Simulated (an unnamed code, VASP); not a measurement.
# Cross-check of SnTe (puckered SnTe, 1 layer) between VASP and the unnamed code

One calculation is typed for both programs; each brings its own data sets. How far apart do they land? Of the first pair: The structure shown is the start of the unnamed-code relaxation below; VASP solves that cell, so the two are compared at the walk's first step.

Method: plane waves, with VASP 6.6.1 beside it; PBE, in the unnamed code.

### 1. The structure

The cell holds 4 atoms: 2 Sn and 2 Te. Cell: a = 4.570 Å, b = 4.550 Å, c = 17.981 Å, α = 90.0°, β = 90.0°, γ = 90.0°. Vacuum lies along c.

### 2. The unnamed code: relaxation, PBE

The unnamed code runs on its default PAW (the set named soft_2) files.

The two programs are compared at the cell with which this relaxation starts, whose forces are those of its first step.

The input, input.yaml:

```yaml
crystal:
  lattice:
    - [4.57, 0.0, 0.0]
    - [0.0, 4.55, 0.0]
    - [0.0, 0.0, 17.9808]
  atoms:
    - { symbol: Sn, position: [0.06, 0.0, 0.4171115857] }
    - { symbol: Te, position: [0.44, 0.5, 0.4226730735] }
    - { symbol: Te, position: [0.94, 0.0, 0.5773269265] }
    - { symbol: Sn, position: [0.56, 0.5, 0.5828884143] }
kpoints:
  mp_grid: { grid: [8, 8, 1] }
hamiltonian:
  xc: pbe
scf:
  occupations: { method: fermi_dirac, width: 0.05 }
  convergence: { dr2_threshold: 1.0e-08 }
efield:
  axis: 3
  dipole_correction: true
  ramp_position: 0.97
  ramp_width: 0.04
relax:
  f_tol: 0.01
  cell: { fix: [c, alpha, beta] }
output:
  write_potential: true
  write_density: true
  volumetric_format: npy
```

Command:

```bash
dft run input.yaml --threads 4 --pin off --max-ram 8192MiB --backend cpu --events-out ev --progress --plain --runs-dir out
```

Numbers of over 12 decimals in the logs are rounded to 6 here.

Log:

```text
Warning: relax.cell: scf.convergence.dr2_threshold = 1e-8 eV is looser than the 4e-10 eV advised for a relaxation that steers and ends on the stress (1e-10 eV for each atom of the cell: 4). What an SCF threshold leaves in a stress goes as its square root, and in the free energy as the threshold itself, and one threshold admits the most on a small cell: [figures from the program's tests cut] Set scf.convergence.dr2_threshold to 4e-10 eV or tighter. The threshold is an SCF's pass mark: one that does not reach it within its budget of iterations ends unconverged, or closes short of it on a stop that the run arms, and scf.convergence.dr2_threshold's page says what that costs each kind of run
Engine: dft, aarch64-unknown-linux-gnu
Pseudopotentials: kind: paw
Pseudopotential: Sn, paw, valence charge 14, recommended cutoff 420 eV (normal), Sn.paw
Pseudopotential: Te, paw, valence charge 16, recommended cutoff 420 eV (normal), Te.paw
Functional definition: PBE
  parameter kappa = 0.804
  parameter beta = 0.066725
  exchange = pbe_x(kappa = kappa, mu = beta*pi^2/3)
  correlation = pbe_c(beta = beta)
Crystal: 4 atoms, lattice volume = 373.884 Å³
Basis set: ecut = 420 eV, 7325 PW (Γ), exchange–correlation on 64×64×250 points (8 copies of the dense FFT grid, shifted against one another)
Bands: 36, of which v1, the nominal top of the filled ones, is band 30 counted from 1 (29 counted from 0)
Symmetry: 2 space group operations
k-points: 25 of 64 (time reversal used)
Non-local potential: Sn, projectors of the file, l = 0: 2, l = 1: 2, l = 2: 2, l = 3: 2
Non-local potential: Te, projectors of the file, l = 0: 2, l = 1: 2, l = 2: 2, l = 3: 2
PAW form: soft (Blöchl's): semilocal exchange-correlation on the pseudo side does not see the compensation charge
PAW one-centre angular grid: Sn, 590 points (default); XC on 64 Gauss nodes
PAW one-centre angular grid: Te, 590 points (default); XC on 64 Gauss nodes
Initial density: superposition of atomic densities (neutral atoms: chi_scale 0, normalization atom), corrected by the library's trained network
Initial wavefunctions: pseudopotential atomic-orbital guess
Functional: x = pbe(κ = 0.804, μ = 0.219515), c = pbe(β = 0.066725)
SCF iter   1: F=—  HF=-26008.884746 eV  |F-HF|=—  |Δ(HF+E_count)|=         —  Δρ=1.08e-3  dr2=7.65e-3  ethr=1.77e-3  p=-0.000 e·Å  D=-8.35e-5 V/Å  ΔV_dip=0.00 eV  dr2_dipole=1.84e-7  V_vac-E_F(+/−)=4.01/4.01 eV  ⟨swp⟩=9.1  Hψ=4357  notcnv=0
efield: sawtooth ramp at fractional position 0.9700 (set: `efield.ramp_position`, or a place that a band, a saddle search or an elastic batch's reference lends), width 0.0400; the density the first Hamiltonian is built on has a dipole p = -0.000 e·Å; the dipole correction subtracts the counter field D = -8.35e-5 V/Å, which shifts the + side's vacuum level by +0.00 eV against the − side's; the planar-averaged density in the ramp window peaks in size at 4.1e-6 e/Å³
preconditioner: auto → Resta (q_TF=auto, 2.011 Å⁻¹)  ε∞=2.2  [insulator: Δε(μ)=1.132 eV  Ē_g=7.772 eV  σ=0.050 eV  W_gap=1.00  n_scr=58 (ndim 8)  ℏωp=8.6 eV  f_vac=0.612  D(μ)=0.00/eV (n_scr^D=0)  ε∞_Penn≈2.2  vacuum switching on, ρ_ref=4.4e-3 e/Å³]
SCF iter   2: F=—  HF=-26008.884487 eV  |F-HF|=—  |Δ(HF+E_count)|=   2.59e-4  Δρ=5.61e-4  dr2=2.04e-3  ethr=1.27e-5  p=0.000 e·Å  D=3.72e-5 V/Å  ΔV_dip=-0.00 eV  dr2_dipole=4.35e-7  V_vac-E_F(+/−)=3.97/3.97 eV  ⟨swp⟩=2.4  Hψ=1904  notcnv=0  defer=11
SCF iter   3: F=—  HF=-26008.884496 eV  |F-HF|=—  |Δ(HF+E_count)|=   9.56e-6  Δρ=2.44e-4  dr2=3.41e-4  ethr=3.41e-6  p=-0.000 e·Å  D=-1.22e-4 V/Å  ΔV_dip=0.00 eV  dr2_dipole=1.39e-6  V_vac-E_F(+/−)=3.94/3.93 eV  ⟨swp⟩=2.6  Hψ=1371  notcnv=0  defer=11
SCF iter   4: F=—  HF=-26008.884703 eV  |F-HF|=—  |Δ(HF+E_count)|=   2.06e-4  Δρ=8.16e-5  dr2=7.58e-5  ethr=5.69e-7  p=0.001 e·Å  D=3.79e-4 V/Å  ΔV_dip=-0.01 eV  dr2_dipole=1.58e-5  V_vac-E_F(+/−)=3.91/3.92 eV  ⟨swp⟩=2.1  Hψ=1365  notcnv=0  defer=11
SCF iter   5: F=—  HF=-26008.884680 eV  |F-HF|=—  |Δ(HF+E_count)|=   2.31e-5  Δρ=5.63e-5  dr2=1.15e-4  ethr=1.26e-7  p=-0.001 e·Å  D=-6.36e-4 V/Å  ΔV_dip=0.01 eV  dr2_dipole=4.47e-5  V_vac-E_F(+/−)=3.91/3.90 eV  ⟨swp⟩=2.1  Hψ=1349  notcnv=0  defer=11
SCF iter   6: F=—  HF=-26008.884663 eV  |F-HF|=—  |Δ(HF+E_count)|=   1.65e-5  Δρ=2.53e-5  dr2=8.55e-6  ethr=1.26e-7  p=0.000 e·Å  D=1.26e-4 V/Å  ΔV_dip=-0.00 eV  dr2_dipole=1.61e-6  V_vac-E_F(+/−)=3.91/3.91 eV  ⟨swp⟩=2.0  Hψ=972  notcnv=0  defer=11
[...]
efield: sawtooth ramp at fractional position 0.9700 (set: `efield.ramp_position`, or a place that a band, a saddle search or an elastic batch's reference lends), width 0.0400; the density the first Hamiltonian is built on has a dipole p = 0.000 e·Å; the dipole correction subtracts the counter field D = 1.52e-6 V/Å, which shifts the + side's vacuum level by -0.00 eV against the − side's; the planar-averaged density in the ramp window peaks in size at 1.3e-6 e/Å³
eigensolver tolerance schedule: the retry pair's looser diagonalisation over-reported the residual by 1717.25 of it (diagonalisation noise at 2.54 of the residual, at the tolerance the schedule requests for it); recorded, not acted on — ethr = c·dr2/N_el stays at c = 1.0e-1
preconditioner: auto → Resta (q_TF=auto, 2.008 Å⁻¹)  ε∞=2.3  [insulator: Δε(μ)=0.907 eV  Ē_g=7.462 eV  σ=0.050 eV  W_gap=1.00  n_scr=58 (ndim 8)  ℏωp=8.6 eV  f_vac=0.612  D(μ)=0.00/eV (n_scr^D=0)  ε∞_Penn≈2.3  vacuum switching on, ρ_ref=4.0e-3 e/Å³]
SCF iter   2: F=—  HF=-26009.236654 eV  |F-HF|=—  |Δ(HF+E_count)|=   1.04e-3  Δρ=3.40e-5  dr2=1.36e-7  ethr=7.53e-10  p=0.000 e·Å  D=2.56e-7 V/Å  ΔV_dip=-0.00 eV  dr2_dipole=1.02e-10  V_vac-E_F(+/−)=3.77/3.77 eV  ⟨swp⟩=3.0  Hψ=2137  notcnv=0
SCF iter   3: F=—  HF=-26009.237037 eV  |F-HF|=—  |Δ(HF+E_count)|=   3.83e-4  Δρ=1.52e-5  dr2=2.18e-8  ethr=2.27e-10  p=0.000 e·Å  D=2.67e-6 V/Å  ΔV_dip=-0.00 eV  dr2_dipole=3.60e-10  V_vac-E_F(+/−)=3.77/3.77 eV  ⟨swp⟩=3.0  Hψ=1499  notcnv=0
SCF iter   4: F=—  HF=-26009.237194 eV  |F-HF|=—  |Δ(HF+E_count)|=   1.57e-4  Δρ=1.13e-6  dr2=1.61e-8  ethr=1.67e-11  p=-0.000 e·Å  D=-5.17e-6 V/Å  ΔV_dip=0.00 eV  dr2_dipole=5.68e-9  V_vac-E_F(+/−)=3.77/3.77 eV  ⟨swp⟩=13.5  Hψ=6548  notcnv=0
SCF iter   5: F=-26009.237196 eV  HF=-26009.237195 eV  |F-HF|=9.54e-7  |Δ(HF+E_count)|=   9.66e-7  Δρ=6.86e-7  dr2=3.37e-9  ethr=1.67e-11  p=0.000 e·Å  D=3.52e-6 V/Å  ΔV_dip=-0.00 eV  dr2_dipole=8.42e-10  V_vac-E_F(+/−)=3.77/3.77 eV  ⟨swp⟩=7.2  Hψ=5165  notcnv=0
SCF 7 converged in 5 iterations: F = -26009.237196 eV  dr2 = 3.37e-9
relax step   7: F+E_penalty+E_count = -26009.23719605 eV  Δ(F+E_penalty+E_count) = -1.772e-4 eV  max|allowed force component| = 2.947e-3 eV/Å  Δτ_max = 0.0000 Å  P = +0.003 GPa  Ω = 376.995 Å³  fix = [c, alpha, beta]  reactions: c +0.003 GPa; beta +0.000 GPa/rad  stress off target by 1.58e-2 GPa on what of the cell is left free  SCF on the basis re-selected at this cell (its energy is not comparable with the rows above)  (5 SCF iters)
basis re-selected at this cell: Δ(F+E_penalty+E_count) = -1.772e-4 eV, ΔP = -0.001 GPa vs the last step (what re-selecting the basis moved, of the pressure what is left beyond the Pulay correction that the steps carried, after the strain that the cell walked since its last selection, with what the two solves' SCF thresholds leave and, on support functions, any second-order correction that the steps lacked; it is no m [...]
WARN: The input density's exchange-correlation potential varies sharply where the density is thin. Do not read a vacuum level from v_tot or v_xc, or from such a field of the output density. On a cell that repeats whose density bears no net charge and no dipole along the vacuum's axis use v_es (v_loc + v_h of the components); under efield.dipole_correction with no amplitude use v_es + v_field, which holds any external [...]
SCF converged after 5 iterations
Free energy (F): -26009.237196 eV
Harris-Foulkes:  -26009.237195 eV  (|F-HF|=9.54e-7)
Internal energy: -26009.237184 eV  (E = F + TS)
E sigma→0 (E₀):  -26009.237190 eV
Entropy (-TS):   -0.000012 eV (-0.003 meV/atom)
Fermi energy:    0.694213 eV
Dipole field:    D = -0.000025 V/Å  (p = -0.000052 e·Å, saw-weighted, corrected)
Work function:   Φ+ = 3.7700 eV   Φ− = 3.7695 eV
Levels:          The Fermi level and band energies are counted from a zero that moves with the ramp; work functions are not
--- Per-component energies (eV) ---
  E_band       = -1241.147131
  E_kinetic    = 729.680345
  E_local      = -27329.386647  (includes V_loc(G=0)·N_el)
  E_nonlocal   = -686.105931
  E_hartree    = 13952.376424
  E_xc         = -1013.632318
  E_vxc        = -399.307696  (∫ρ·V_xc dr)
  E_paw        = -17591.284765  (= ΣΔE_a)
  E_vpaw       = -1460.786532  (= ΣTr[D̂ρ^β])
  E_aug_tail   = -0.000375  (compensation charges beyond the density's cutoff)
  E_efield     = 0.000000  (sawtooth field / dipole correction)
  E_vefield    = 0.000269  (∫n·V_field dr)
  E_ewald      = 5929.116083
  E_smearing   = -0.000012  (= −TS)
  E_closure    = -0.000000  (closes the sum)
  Σ components = -26009.237196   (vs F -26009.237196, Δ=0.00e0)
--- Forces (eV/Å), atoms counted from 1 ---
  atom   1  Sn    -0.00116616     0.00000000     0.00101178
  atom   2  Te     0.00117044     0.00000000    -0.00292909
  atom   3  Te     0.00115919     0.00000000     0.00294863
  atom   4  Sn    -0.00116456     0.00000000    -0.00102614
  max |Σ_I F_I| component: 5.17e-6 eV/Å
--- Stress (GPa, compression-positive) ---
       -0.010296       0.000000      -0.000007
        0.000000       0.015758       0.000000
       -0.000007       0.000000       0.002723
  P = ⅓ Tr σ = 0.0027 GPa (0.027 kbar)
--- Band table (eV; the first three rows and the last of 25) ---
  k-point 0: bands = [... 26 lower, -2.6140, -1.5270, -1.5045, -0.7176, 1.6703, 3.0759, 3.6817, 3.8673, ... 2 higher]
  k-point 1: bands = [... 26 lower, -2.3952, -1.4732, -1.1287, -0.7540, 1.6312, 3.1497, 3.3172, 3.3370, ... 2 higher]
  k-point 2: bands = [... 26 lower, -1.9613, -1.2403, -0.8843, -0.4721, 1.6229, 2.1054, 2.2539, 3.0723, ... 2 higher]
  k-point 24: bands = [... 26 lower, -3.0247, -3.0247, -1.5718, -1.5718, 2.9357, 2.9357, 3.8823, 3.8823, ... 2 higher]
--- Relaxed structure (6 steps of the walk, 6 accepted, 1 SCFs on fresh bases) ---
  F+E_penalty+E_count = -26009.23719605 eV   max|allowed force component| = 2.947e-3 eV/Å   (the final SCF, on the basis selected at the relaxed cell)
  cell:  # Å, volume = 376.9948 Å³
    - [4.612895, 5.354515866062639e-19, 0]
    - [5.331082536233043e-19, 4.545198, 0]
    - [0, 0, 17.9808]
  atoms:
    - { symbol: Sn, position: [0.018435, 0, 0.425155] }
    - { symbol: Te, position: [0.481564, 0.500000, 0.412328] }
    - { symbol: Te, position: [0.981565, 0, 0.587672] }
    - { symbol: Sn, position: [0.518435, 0.500000, 0.574845] }
```

Elapsed: 41 s, on 4 threads of Arm Neoverse V2, shared host; peak memory 0.85 GiB.

The column dr2 measures how far the density is from self-consistency, as an energy; F and HF (Harris–Foulkes) agree once it is small.

### 3. VASP: single point, PBE, start cell, pair 1

The same cell, functional, mesh and smearing now go to VASP, with its own data sets.

Lines of VASP's logs that name or quote its potential files are left out.

The input, INCAR:

```
SYSTEM = SnTe
PREC = Accurate
ENCUT = 400
EDIFF = 1E-06
NELM = 120
ISMEAR = -1
SIGMA = 0.05
LREAL = .FALSE.
ALGO = Normal
GGA = PE
NBANDS = 26
LORBIT = 11
LWAVE = .FALSE.
LCHARG = .FALSE.
ISIF = 2
LDIPOL = .TRUE.
IDIPOL = 3
DIPOL = 0.5 0.5 0.5
LVHAR = .TRUE.
LASPH = .TRUE.
GGA_COMPAT = .FALSE.
EFERMI = MIDGAP
NELMDL = -8
KPAR = 2
```

The input, POSCAR:

```
SnTe
1.0
    4.5700000000      0.0000000000      0.0000000000
    0.0000000000      4.5500000000      0.0000000000
    0.0000000000      0.0000000000     17.9808000000
Sn Te
2 2
Direct
    0.0600000000      0.0000000000      0.4171115857
    0.5600000000      0.5000000000      0.5828884143
    0.4400000000      0.5000000000      0.4226730735
    0.9400000000      0.0000000000      0.5773269265
```

The input, KPOINTS:

```
Automatic mesh
0
Gamma
8 8 1
0 0 0
```

Potentials, in the order of the species: Sn_d and Te (PBE family, release 64).

Command:

```bash
mpirun -np 2 vasp_std
```

Log:

```text
[banner, memory and clock lines left out]
running    2 mpi-ranks, on    1 nodes
 distrk:  each k-point on    1 cores,    2 groups
 distr:  one band on    1 cores,    1 groups

 POSCAR found type information on POSCAR SnTe
 POSCAR found :  2 types and       4 ions
 LDA part: xc-table for (Slater+PW92), standard interpolation
 POSCAR, INCAR and KPOINTS ok, starting setup
 FFT: planning ... GRIDC
 FFT: planning ... GRID_SOFT
 FFT: planning ... GRID
 WAVECAR not read
 entering main loop
       N       E                     dE             d eps       ncg     rms          rms(c)
DAV:   1     0.259224264576E+03    0.25922E+03   -0.15811E+04  1540   0.108E+03
DAV:   2     0.103234181661E+02   -0.24890E+03   -0.24512E+03  1546   0.264E+02
DAV:   3    -0.137293361729E+02   -0.24053E+02   -0.23974E+02  1618   0.104E+02
DAV:   4    -0.146695160157E+02   -0.94018E+00   -0.93924E+00  1754   0.227E+01
DAV:   5    -0.146920878069E+02   -0.22572E-01   -0.22569E-01  1986   0.356E+00
DAV:   6    -0.146927114872E+02   -0.62368E-03   -0.62368E-03  1968   0.458E-01
DAV:   7    -0.146927274620E+02   -0.15975E-04   -0.15975E-04  2042   0.749E-02
DAV:   8    -0.146927279756E+02   -0.51363E-06   -0.51366E-06  1612   0.121E-02    0.704E+00
DAV:   9    -0.145370055882E+02    0.15572E+00   -0.31655E-01  1526   0.295E+00    0.460E+00
DAV:  10    -0.145149969149E+02    0.22009E-01   -0.26845E-01  1636   0.225E+00    0.669E-01
DAV:  11    -0.145066665378E+02    0.83304E-02   -0.40007E-02  1438   0.122E+00    0.684E-01
DAV:  12    -0.145063449831E+02    0.32155E-03   -0.29535E-03  1626   0.255E-01    0.403E-01
DAV:  13    -0.145044694986E+02    0.18755E-02   -0.17031E-03  1730   0.156E-01    0.814E-02
DAV:  14    -0.145039643631E+02    0.50514E-03   -0.85062E-04  1814   0.125E-01    0.136E-01
[...]
DAV:  18    -0.145040483976E+02   -0.10789E-03   -0.22749E-05  1378   0.173E-02    0.438E-02
DAV:  19    -0.145041301847E+02   -0.81787E-04   -0.72423E-06  1248   0.114E-02    0.224E-02
DAV:  20    -0.145041888666E+02   -0.58682E-04   -0.52350E-06  1316   0.827E-03    0.530E-03
DAV:  21    -0.145042869398E+02   -0.98073E-04   -0.13123E-05  1178   0.126E-02    0.144E-02
DAV:  22    -0.145043048229E+02   -0.17883E-04   -0.10961E-06  1230   0.392E-03    0.990E-03
DAV:  23    -0.145043061055E+02   -0.12826E-05   -0.21126E-07  1052   0.239E-03    0.630E-03
DAV:  24    -0.145043102089E+02   -0.41034E-05   -0.63897E-07  1074   0.343E-03    0.394E-04
DAV:  25    -0.145043111620E+02   -0.95310E-06   -0.70189E-08  1036   0.127E-03
   1 F= -.14504311E+02 E0= -.14504311E+02  d E =-.111871E-05
```

(Continued in part 2 of 2.)

[Lines on the potential files, build, host, timing and source positions are cut from VASP's logs without a mark.]

[Logs are printed without paths, hosts, clocks, repeated set-up lines and the standing remarks that a program may print on its own settings, such as how far it seeks lower states.]

[Hosts, paths, dates, database ids (printed as entryN), source tags and the programs' standing remarks are cut or masked in the printed files.]

[VASP runs that did not converge can be left out without a line of their own.]
